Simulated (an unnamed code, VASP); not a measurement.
# GaAs (GaAs(110)) in two plane-wave programs, part 3 of 3

Wanted: the spread between two codes on one cell, functional and k mesh.  The structure shown is the end of the VASP relaxation below.

VASP 6.6.1 and the unnamed code.

So far: Starting point; VASP: relaxation, PBE; the unnamed code: single point, PBE; Differences; Further runs; VASP: band structure, PBE.

### 6. VASP: band structure, PBE (continued)

Level of this step: PBE; plane waves and PAW (Ga, As) (VASP).

Numbers of over 12 decimals in the logs are rounded to 6 here.

Parts of OUTCAR (step 6):

```text
  Total      -12.7549833     -8.2234246     -0.2889360      0.0000000      0.0000000      0.0000000
  in kB      -25.5856864    -16.4956675     -0.5795872      0.0000000      0.0000000      0.0000000
  external PRESSURE =     -14.2203137 kB  Pullay stress =       0.0000000 kB

 POSITION                                       TOTAL-FORCE (eV/Angst)
 -----------------------------------------------------------------------------------
      0.00000      0.36272      8.48855        -0.000000      0.017503      0.011026
      2.09783      2.89536      9.93426         0.000000      0.002418      0.001125
      0.00000      5.89169     12.03258        -0.000000      0.015899      0.016719
      2.09783      2.92492     14.02145         0.000000     -0.005877      0.004593
      0.00000      5.90418     16.04163        -0.000000      0.010662     -0.000000
      2.09783      2.92492     18.06181         0.000000     -0.005877     -0.004593
      0.00000      5.89169     20.05068        -0.000000      0.015899     -0.016719
      2.09783      2.89536     22.14900         0.000000      0.002418     -0.001125
      0.00000      0.36272     23.59472        -0.000000      0.017503     -0.011026
      0.00000      4.34802     10.01322        -0.000000     -0.027242     -0.000447
      2.09783      1.54818      7.80811         0.000000     -0.001325      0.004502
      0.00000      4.38030     14.04014         0.000000      0.005776     -0.019470
      2.09783      1.42821     12.00047        -0.000000     -0.019273      0.009051
      0.00000      4.38030     18.04312         0.000000      0.005776      0.019470
[...]
-----------------------------------------------------------------------------------
    total drift:                                0.000000      0.009450      0.000000

  FREE ENERGIE OF THE ION-ELECTRON SYSTEM (eV)
  ---------------------------------------------------
  free  energy   TOTEN  =       -72.5162653057 eV

  energy  without entropy=      -72.5162653057  energy(sigma->0) =      -72.51626531

[... 2 parts as in an earlier step ...]

[... 1 further part left out ...]
[key lines of the parts left out:]
E-fermi :  -1.0436
```

### 7. The unnamed code: band structure, PBE

The same cell, functional, mesh and smearing now go to the unnamed code, which takes its cutoff from its data sets.

File input.yaml:

```yaml
crystal:
  lattice:
    - [4.1956567765, 0.0, 0.0]
    - [0.0, 5.9335547164, 0.0]
    - [0.0, 0.0, 32.0832604436]
  atoms:
    - { symbol: Ga, position: [0.0, 0.0611296027, 0.2645786332] }
    - { symbol: Ga, position: [0.5, 0.4879640829, 0.3096399276] }
    - { symbol: Ga, position: [0.0, 0.9929444524, 0.3750424411] }
    - { symbol: Ga, position: [0.5, 0.4929459869, 0.437033341] }
    - { symbol: Ga, position: [0.0, 0.9950491819, 0.5] }
    - { symbol: Ga, position: [0.5, 0.4929459869, 0.562966659] }
    - { symbol: Ga, position: [0.0, 0.9929444524, 0.6249575589] }
    - { symbol: Ga, position: [0.5, 0.4879640829, 0.6903600724] }
    - { symbol: Ga, position: [0.0, 0.0611296027, 0.7354213668] }
    - { symbol: As, position: [0.0, 0.732784205, 0.3121010363] }
    - { symbol: As, position: [0.5, 0.2609193447, 0.2433701542] }
    - { symbol: As, position: [0.0, 0.7382245782, 0.4376158893] }
    - { symbol: As, position: [0.5, 0.2407009616, 0.3740413672] }
    - { symbol: As, position: [0.0, 0.7382245782, 0.5623841107] }
    - { symbol: As, position: [0.5, 0.2397243896, 0.5] }
    - { symbol: As, position: [0.0, 0.732784205, 0.6878989637] }
    - { symbol: As, position: [0.5, 0.2407009616, 0.6259586328] }
    - { symbol: As, position: [0.5, 0.2609193447, 0.7566298458] }
hamiltonian:
  xc: pbe
  pseudopotentials: { kind: paw }
kpoints:
  mp_grid: { grid: [6, 4, 1] }
  band_path:
    path:
      - [0.0, 0.0, 0.0]
      - [0.07692, 0.0, 0.0]
      - [0.15385, 0.0, 0.0]
      - [0.26923, 0.0, 0.0]
      - [0.34615, 0.0, 0.0]
      - [0.42308, 0.0, 0.0]
      - [0.5, 0.0, 0.0]
      - [0.5, 0.07692, 0.0]
      - [0.5, 0.19231, 0.0]
      - [0.5, 0.26923, 0.0]
      - [0.5, 0.34615, 0.0]
      - [0.5, 0.46154, 0.0]
      - [0.5, 0.5, 0.0]
      - [0.42308, 0.5, 0.0]
      - [0.30769, 0.5, 0.0]
      - [0.23077, 0.5, 0.0]
      - [0.11538, 0.5, 0.0]
      - [0.03846, 0.5, 0.0]
      - [0.0, 0.5, 0.0]
      - [0.0, 0.38462, 0.0]
      - [0.0, 0.30769, 0.0]
      - [0.0, 0.23077, 0.0]
      - [0.0, 0.11538, 0.0]
      - [0.0, 0.03846, 0.0]
      - [0.03846, 0.03846, 0.0]
      - [0.11538, 0.11538, 0.0]
      - [0.19231, 0.19231, 0.0]
      - [0.30769, 0.30769, 0.0]
      - [0.38462, 0.38462, 0.0]
      - [0.5, 0.5, 0.0]
    npoints: 1
scf:
  occupations: { method: gaussian, width: 0.03 }
  n_extra_bands: 15
efield:
  axis: 3
  dipole_correction: true
  ramp_width: 0.04
output:
  forces: true
  eigenvalues: true
```

Command:

```
$ dft run input.yaml --threads 8 --pin off --max-ram 18432MiB --backend cpu --events-out ev --progress --plain --runs-dir out
```

The program printed:

```text
[...]
Crystal: 18 atoms, lattice volume = 798.718 Å³
Basis set: ecut = 420 eV, 15463 PW (Γ), exchange–correlation on 60×80×432 points (8 copies of the dense FFT grid, shifted against one another)
Bands: 141, of which v1, the nominal top of the filled ones, is band 126 counted from 1 (125 counted from 0)
Symmetry: 2 space group operations
[...]
k-point 0: bands = [... 122 lower, 1.4591, 1.5195, 1.5214, 1.6058, 2.0874, 2.8532, 3.0898, 3.1746, ... 11 higher]
  k-point 1: bands = [... 122 lower, 1.0697, 1.0857, 1.2424, 1.3409, 2.7379, 2.8123, 3.0444, 3.0511, ... 11 higher]
  k-point 2: bands = [... 122 lower, 0.6497, 0.7004, 0.8813, 0.9108, 2.4465, 2.4971, 2.7846, 2.9914, ... 11 higher]
  k-point 11: bands = [... 122 lower, 0.5043, 0.6751, 0.9400, 1.1515, 2.5970, 3.1813, 3.2108, 4.0823, ... 11 higher]
[key lines of the parts left out:]
SCF converged after 10 iterations
Free energy (F): -77756.639258 eV
Fermi energy:    1.846569 eV
Dipole field:    D = -0.000063 V/Å  (p = -0.000279 e·Å, saw-weighted, corrected)
Work function:   Φ+ = 4.8221 eV   Φ− = 4.8201 eV
```

Elapsed: 1.9 min, on 8 threads of Arm Neoverse N1, shared host; peak memory 5.7 GiB; 15 min of CPU time.

### 8. Differences

Both answers:

| quantity | unnamed code | VASP | difference |
| --- | --- | --- | --- |
| gap over the path points (eV) | 0.482 | 0.510 | -0.028 |

Levels at points of the path, from each program's valence-band top (eV; 4 filled, then empty):

```csv
k (reciprocal lattice),unnamed code,VASP
0.000 0.000 0.000,-0.15 -0.09 -0.08 0.00 0.48 1.25 1.48,-0.14 -0.08 -0.08 0.00 0.51 1.27 1.49
0.077 0.000 0.000,-0.46 -0.38 -0.18 -0.07 1.03 1.60 1.82,-0.46 -0.38 -0.18 -0.06 1.06 1.62 1.83
0.154 0.000 0.000,-0.73 -0.65 -0.43 -0.12 1.64 2.04 2.25,-0.72 -0.65 -0.42 -0.11 1.66 2.06 2.26
0.269 0.000 0.000,-1.23 -0.95 -0.67 -0.26 1.71 1.90 2.12,-1.22 -0.94 -0.66 -0.25 1.72 1.92 2.14
0.346 0.000 0.000,-1.38 -1.04 -0.76 -0.39 1.43 1.57 1.86,-1.37 -1.02 -0.74 -0.38 1.45 1.59 1.88
0.423 0.000 0.000,-1.41 -1.02 -0.79 -0.52 1.24 1.27 1.83,-1.40 -1.01 -0.77 -0.50 1.25 1.27 1.85
0.500 0.000 0.000,-1.39 -0.99 -0.80 -0.58 1.14 1.18 1.76,-1.38 -0.99 -0.77 -0.56 1.15 1.19 1.78
0.500 0.077 0.000,-1.36 -1.00 -0.79 -0.57 1.19 1.19 1.86,-1.34 -0.99 -0.77 -0.55 1.20 1.20 1.87
0.500 0.192 0.000,-1.23 -1.01 -0.75 -0.55 1.29 1.40 2.08,-1.21 -1.00 -0.72 -0.53 1.30 1.41 2.09
0.500 0.269 0.000,-1.12 -1.03 -0.71 -0.52 1.40 1.52 2.17,-1.11 -1.02 -0.69 -0.50 1.41 1.54 2.19
```

At this near-relaxed geometry the largest component of a force difference is 53 meV/Å. Among the levels compared (up to four filled and three empty ones at each point), filled levels agree within 25 meV and empty ones within 30 meV.

### 9. What came out

```
r.m.s. force difference (single point, PBE)   : 13 meV/Å
r.m.s. force difference (band structure, PBE) : 13 meV/Å
```

What this shows: The r.m.s. force difference is 13 meV/Å (band structure, PBE), beyond the 12 meV/Å picked in this series as the mark of a large difference. For single point, PBE: no further run halves the r.m.s. force difference; only the unnamed code's side was varied. No further run finished for the band structure, PBE pair; the unlike valence counts (252 against 72 electrons) are a candidate cause, untested here. 3 further runs on this material are not shown. How closely two codes agree says nothing of how well the functional describes the real material.

[Lines on the potential files, build, host, timing and source positions are cut from VASP's logs without a mark.]

[Logs are printed without paths, hosts, clocks, repeated set-up lines and the standing remarks that a program may print on its own settings, such as how far it seeks lower states.]

[Hosts, paths, dates, database ids (printed as entryN), source tags and the programs' standing remarks are cut or masked in the printed files.]
